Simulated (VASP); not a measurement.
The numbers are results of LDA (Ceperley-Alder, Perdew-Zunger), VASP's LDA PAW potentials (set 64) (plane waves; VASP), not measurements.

VASP ran on this input.

**POSCAR**
```
BaGaSnH
4.5006460
  1.0000000690   0.0000000000   0.0000000000
 -0.5000000345   0.8660255596   0.0000000000
  0.0000000000   0.0000000000   1.1348875022
Ba Ga Sn H
1 1 1 1
Cartesian
 -0.0000005000   0.5773506617   1.1337415875
  0.5000000345   0.8660255596   0.4755137955
  0.5000005345   0.2886748978   0.6148024769
  1.0000000690   0.0000000000   0.0953117282
```

INCAR:
```
! general
SYSTEM =BaGaSnH
PREC   =Accurate
ENCUT  =530
LREAL  =.FALSE.
LASPH  =.TRUE.

! electronic loop
EDIFF  =1E-7
NELM   =100
ALGO   =Normal
LMAXMIX=4

! smearing
ISMEAR =0
SIGMA  =0.05

! ions
IBRION =6
NSW    =1
ISIF   =3
POTIM  =0.015
NFREE  =2

! output
LWAVE  =.FALSE.
LCHARG =.FALSE.
```

File KPOINTS:
```
K-points
0
Gamma
5 5 4
```

POTCAR, in this order: Ba_sv Ga_d Sn_d H (LDA.64 set). Program: vasp_std.

The run wrote:

File OUTCAR:
```


   1 f  =   36.406501 THz   228.748790 2PiTHz 1214.390143 cm-1   150.565121 meV

   2 f  =   23.133058 THz   145.349291 2PiTHz  771.635760 cm-1    95.670598 meV

   3 f  =   23.133056 THz   145.349275 2PiTHz  771.635675 cm-1    95.670587 meV

   4 f  =    6.249310 THz    39.265570 2PiTHz  208.454529 cm-1    25.845056 meV

   5 f  =    6.249309 THz    39.265566 2PiTHz  208.454506 cm-1    25.845053 meV

   6 f  =    3.440977 THz    21.620297 2PiTHz  114.778642 cm-1    14.230732 meV

   7 f  =    3.305227 THz    20.767356 2PiTHz  110.250518 cm-1    13.669316 meV

   8 f  =    2.994883 THz    18.817405 2PiTHz   99.898544 cm-1    12.385835 meV

   9 f  =    2.994883 THz    18.817403 2PiTHz   99.898533 cm-1    12.385834 meV

  10 f/i=    0.001622 THz     0.010190 2PiTHz    0.054098 cm-1     0.006707 meV

  11 f/i=    0.001622 THz     0.010190 2PiTHz    0.054098 cm-1     0.006707 meV

  12 f/i=    0.002694 THz     0.016926 2PiTHz    0.089858 cm-1     0.011141 meV

 ELASTIC MODULI CONTR FROM IONIC RELAXATION (kBar)
 Direction    XX          YY          ZZ          XY          YZ          ZX
 --------------------------------------------------------------------------------
 XX         -23.6949     19.5838      6.3179     -0.0000    -14.9398     -0.0000
 YY          19.5838    -23.6949      6.3179     -0.0000     14.9398      0.0000
 ZZ           6.3179      6.3179   -223.3610      0.0000      0.0000     -0.0000
 XY          -0.0000     -0.0000      0.0000    -21.6393      0.0000    -14.9397
 YZ         -14.9398     14.9398      0.0000      0.0000    -31.4863     -0.0000
 ZX          -0.0000      0.0000     -0.0000    -14.9397     -0.0000    -31.4863
 --------------------------------------------------------------------------------

 TOTAL ELASTIC MODULI (kBar)
 Direction    XX          YY          ZZ          XY          YZ          ZX
 --------------------------------------------------------------------------------
 XX        1173.7334    234.2557    286.4306      0.0000    180.5510      0.0000
 YY         234.2557   1173.7339    286.4307      0.0000   -180.5510     -0.0000
 ZZ         286.4306    286.4307    516.1806      0.0000      0.0000     -0.0000
 XY           0.0000      0.0000      0.0000    469.7390     -0.0000    180.5510
 YZ         180.5510   -180.5510      0.0000     -0.0000    393.5994      0.0000
 ZX           0.0000     -0.0000     -0.0000    180.5510      0.0000    393.5993
 --------------------------------------------------------------------------------
```
(Selected blocks of OUTCAR.)

The structure comes from a computed database's BaGaSnH entry (P3m1); how it stands against other phases isn't given here. It was relaxed first, which changed the volume by -10 %.
